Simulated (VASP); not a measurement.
VASP runs on TaN (space group Fm-3m) share one base input (PBE GGA, plane waves, VASP's PBE PAW potentials (set 64)) and change the settings named in each case.

**INCAR**
```
SYSTEM = TaN
PREC = Accurate
ENCUT = 400
EDIFF = 1E-6
NELM = 100
ALGO = Normal
LREAL = .FALSE.
LASPH = .TRUE.
ISMEAR = 0
SIGMA = 0.2
GGA = PE
LMAXMIX = 6
LWAVE = .FALSE.
LCHARG = .FALSE.
ISIF = 2
```

POSCAR:
```
TaN
1
    0.0000000000     2.2113250000     2.2113250000
    2.2113250000     0.0000000000     2.2113250000
    2.2113250000     2.2113250000     0.0000000000
Ta N
1 1
Direct
  0.5000000000   0.5000000000   0.5000000000
  0.0000000000   0.0000000000   0.0000000000
```

**KPOINTS**
```
Automatic
0
gamma
9 9 9
```

POTCAR, in this order: Ta_pv N (PBE.64 set). Program: vasp_std.

| change | E(σ→0) (eV/atom) | pressure (GPa) | −TS (eV) |
|---|---|---|---|
| base run | -10.9152 | -3.74 | -0.0182 |
| GGA removed, POTCAR Ta_pv N (LDA.64 set) | -12.0519 | [?] | [?] |
| GGA_COMPAT = .FALSE., LNONCOLLINEAR = .TRUE., LSORBIT = .TRUE., MAGMOM = 0.0 0.0 0.0 0.0 0.0 0.0, program vasp_ncl | -11.2510 | [?] | [?] |
| KPOINTS 4×4×4 Γ-centred mesh | -10.8926 | -2.68 | -0.0355 |
| LDAU = .TRUE., LDAUJ = 0 0, LDAUL = 2 -1, LDAUTYPE = 2, LDAUU = 2.0 0 | -9.9966 | 1.99 | -0.0174 |

Fill in the missing entries.

- GGA removed, POTCAR Ta_pv N (LDA.64 set), pressure (GPa): -18.69
- GGA removed, POTCAR Ta_pv N (LDA.64 set), −TS (eV): -0.0187
- GGA_COMPAT = .FALSE., LNONCOLLINEAR = .TRUE., LSORBIT = .TRUE., MAGMOM = 0.0 0.0 0.0 0.0 0.0 0.0, program vasp_ncl, pressure (GPa): -3.06
- GGA_COMPAT = .FALSE., LNONCOLLINEAR = .TRUE., LSORBIT = .TRUE., MAGMOM = 0.0 0.0 0.0 0.0 0.0 0.0, program vasp_ncl, −TS (eV): -0.0179

Energies of different potentials or functionals have different zeros.  Unless said otherwise, spin-orbit coupling is left out, though it shifts the bands of the heavy elements here. At 400 eV the pressure can carry a Pulay error.

Left out are runs that ran out of time, are held back, or changed the cell or the kind of run, fixed moments of cells without a moment, rows past the twelfth, gaps on odd meshes, pressures of charged cells and columns that move by less than the noise.

The structure comes from a computed database's TaN entry; how it stands against other phases isn't given here. The cell was not relaxed at this level.
